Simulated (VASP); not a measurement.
VASP runs on InPd (space group Pm-3m) share one base input (PBE GGA, plane waves, VASP's PBE PAW potentials (set 64)) and change the settings named in each case.

File KPOINTS:
```
Automatic mesh
0
Gamma
13 13 13
0 0 0
```

### POSCAR
```
InPd
1
    3.2980550000     0.0000000000     0.0000000000
    0.0000000000     3.2980550000     0.0000000000
    0.0000000000     0.0000000000     3.2980550000
In Pd
1 1
Direct
  0.0000000000   0.0000000000   0.0000000000
  0.5000000000   0.5000000000   0.5000000000
```

INCAR:
```
! general
SYSTEM   =  InPd
PREC     =  Accurate
ENCUT    =  300
LREAL    =  F
LASPH    =  T

! electronic loop
EDIFF    =  1E-6
NELM     =  100
ALGO     =  Normal
LMAXMIX  =  4

! smearing
ISMEAR   =  0
SIGMA    =  0.2

! functional
GGA      =  PE

! ions
ISIF     =  2

! output
LWAVE    =  F
LCHARG   =  F
```

POTCAR, in this order: In_d Pd (PBE.64 set). Program: vasp_std.

| change | E (eV/atom) | P (GPa) | −TS (eV) |
|---|---|---|---|
| base run | -4.3748 | 0.44 | -0.0162 |
| GGA removed, POTCAR In_d Pd (LDA.64 set) | -5.3647 | -9.36 | -0.0164 |
| GGA_COMPAT = .FALSE., LNONCOLLINEAR = .TRUE., LSORBIT = .TRUE., MAGMOM = 0.0 0.0 0.0 0.0 0.0 0.0, program vasp_ncl | -4.4078 | 0.38 | -0.0163 |
| KPOINTS 6×6×6 Γ-centred mesh | -4.3605 | 0.57 | -0.0202 |
 Energies of different potentials or functionals have different zeros.

The structure comes from a computed database's InPd entry; how it stands against other phases isn't given here. The cell was not relaxed at this level. The electron count is odd and the run is not spin-polarised, which forces a metal.
